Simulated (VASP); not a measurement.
Level of theory: revPBE GGA, VASP's PBE PAW potentials (set 64) (plane waves; VASP).

A VASP calculation is set up with these files.

File POSCAR:
```
AlB2
1.0
  1.5389319581  -2.6655078622   0.0000000000
  1.5389319581   2.6655078622   0.0000000000
  0.0000000000   0.0000000000   3.3732111710
Al B
1 2
Cart
  1.5389319581  -2.6655078622   0.0000000000
  1.5389319581   0.8885043977   1.6866055855
  1.5389319581  -0.8885043977   1.6866055855
```

File KPOINTS:
```
Automatic mesh
0
Gamma
12 12 9
0 0 0
```

**INCAR**
```
! general
SYSTEM  =  AlB2
PREC    =  Accurate
ENCUT   =  520   ! plane-wave cut-off (eV)
LREAL   =  .FALSE.   ! projection in real space or not
LASPH   =  .TRUE.

! electronic loop
EDIFF   =  1E-7
NELM    =  100   ! most electronic steps
ALGO    =  Normal   ! blocked Davidson

! smearing
ISMEAR  =  1   ! Methfessel-Paxton
SIGMA   =  0.1   ! width (eV)

! functional
GGA     =  RE   ! revPBE

! ions
IBRION  =  2   ! conjugate gradients
NSW     =  30
ISIF    =  4
EDIFFG  =  -0.01   ! ionic stop

! output
LWAVE   =  .FALSE.
LCHARG  =  .FALSE.
```

POTCAR, in this order: Al B (PBE.64 set). Program: vasp_std.

What VASP printed:

File OSZICAR:
```
       N       E                     dE             d eps       ncg     rms          rms(c)
DAV:   1     0.751905021150E+01    0.75191E+01   -0.37839E+03  1552   0.860E+02
DAV:   2    -0.175081078020E+02   -0.25027E+02   -0.23801E+02  2136   0.119E+02
DAV:   3    -0.179092177236E+02   -0.40111E+00   -0.39822E+00  2072   0.182E+01
DAV:   4    -0.179100399796E+02   -0.82226E-03   -0.82231E-03  2384   0.753E-01
DAV:   5    -0.179100410220E+02   -0.10424E-05   -0.10427E-05  2072   0.189E-02    0.524E+00
DAV:   6    -0.167264728787E+02    0.11836E+01   -0.26245E+00  1736   0.911E+00    0.249E+00
DAV:   7    -0.165575944963E+02    0.16888E+00   -0.95121E-01  2048   0.552E+00    0.842E-01
DAV:   8    -0.165568444768E+02    0.75002E-03   -0.42969E-02  1704   0.170E+00    0.307E-01
DAV:   9    -0.165549346461E+02    0.19098E-02   -0.11190E-02  1840   0.612E-01    0.684E-02
DAV:  10    -0.165549419888E+02   -0.73426E-05   -0.16299E-04  2120   0.128E-01    0.451E-02
DAV:  11    -0.165549418671E+02    0.12167E-06   -0.15468E-05  2040   0.292E-02    0.363E-03
DAV:  12    -0.165549415126E+02    0.35453E-06   -0.39727E-07  2064   0.589E-03    0.101E-03
DAV:  13    -0.165549414930E+02    0.19527E-07   -0.31226E-07  1800   0.333E-03
   1 F= -.16554941E+02 E0= -.16554845E+02  d E =-.165549E+02
       N       E                     dE             d eps       ncg     rms          rms(c)
DAV:   1    -0.165601851384E+02   -0.52436E-02   -0.98626E-02  2232   0.273E+00    0.210E-01
DAV:   2    -0.165581506872E+02    0.20345E-02   -0.53943E-03  1976   0.494E-01    0.106E-01
DAV:   3    -0.165578180208E+02    0.33267E-03   -0.17777E-03  2008   0.252E-01    0.344E-02
DAV:   4    -0.165578096477E+02    0.83731E-05   -0.52119E-05  1784   0.610E-02    0.121E-02
DAV:   5    -0.165578094583E+02    0.18941E-06   -0.53502E-06  2048   0.151E-02    0.348E-03
DAV:   6    -0.165578093013E+02    0.15695E-06   -0.68806E-07  1784   0.562E-03    0.852E-04
DAV:   7    -0.165578092887E+02    0.12650E-07   -0.20974E-08  1080   0.124E-03
   2 F= -.16557809E+02 E0= -.16557593E+02  d E =-.286780E-02
       N       E                     dE             d eps       ncg     rms          rms(c)
DAV:   1    -0.165581740547E+02   -0.36475E-03   -0.43911E-03  2216   0.577E-01    0.442E-02
DAV:   2    -0.165580830635E+02    0.90991E-04   -0.24078E-04  1960   0.104E-01    0.223E-02
DAV:   3    -0.165580676470E+02    0.15417E-04   -0.79787E-05  1992   0.533E-02    0.721E-03
DAV:   4    -0.165580668274E+02    0.81956E-06   -0.22995E-06  1800   0.129E-02    0.253E-03
DAV:   5    -0.165580667083E+02    0.11909E-06   -0.23239E-07  1872   0.316E-03    0.752E-04
DAV:   6    -0.165580667132E+02   -0.49130E-08   -0.28029E-08   944   0.118E-03
   3 F= -.16558067E+02 E0= -.16557904E+02  d E =-.312522E-02
```

File OUTCAR:
```
------------------------ aborting loop because EDIFF is reached ----------------------------------------
  FORCE on cell =-STRESS in cart. coord.  units (eV):
  Direction    XX          YY          ZZ          XY          YZ          ZX
  --------------------------------------------------------------------------------------
  Total       -1.4937968     -1.4937963     -1.5124841     -0.0000000      0.0000000      0.0000000
  in kB      -86.4826939    -86.4826643    -87.5645814     -0.0000000      0.0000000      0.0000000
  external PRESSURE =     -86.8433132 kB  Pullay stress =       0.0000000 kB
  volume of cell :       27.67
      direct lattice vectors                 reciprocal lattice vectors
     1.533442836 -2.656000449  0.000000000     0.326063671 -0.188252980  0.000000000
     1.533442836  2.656000449  0.000000000     0.326063671  0.188252980 -0.000000000
     0.000000000  0.000000000  3.397403901     0.000000000  0.000000000  0.294342395
 POSITION                                       TOTAL-FORCE (eV/Angst)
 -----------------------------------------------------------------------------------
      0.00000      0.00000      0.00000         0.000000     -0.000000      0.000000
      1.53344      0.88534      1.69870        -0.000000     -0.000000      0.000000
      1.53344     -0.88534      1.69870         0.000000      0.000000      0.000000
 -----------------------------------------------------------------------------------
    total drift:                                0.000000     -0.000000      0.000000
  FREE ENERGIE OF THE ION-ELECTRON SYSTEM (eV)
  ---------------------------------------------------
  free  energy   TOTEN  =       -16.5580667132 eV

  energy  without entropy=      -16.5575778719  energy(sigma->0) =      -16.55790377

 reached required accuracy - stopping structural energy minimisation
```
(Selected blocks of OUTCAR.)

File CONTCAR:
```
AlB2
   1.00000000000000
     1.5334428363789527   -2.6560004487808899    0.0000000000000000
     1.5334428363789527    2.6560004487808899    0.0000000000000000
     0.0000000000000000    0.0000000000000000    3.3974039013133974
  Al              B
     1     2
Direct
     0.0000000000000000    0.0000000000000000    0.0000000000000000
     0.3333330000000032    0.6666669999999968    0.5000000000000000
     0.6666669999999968    0.3333330000000032    0.5000000000000000
```

The compound is AlB2 in the AlB2 type structure. This cell is one point of a volume scan, at 1.06 of the reference volume. Symmetry was kept, so distortions that lower it aren't found. The electron count is odd and the run is not spin-polarised, which forces a metal.
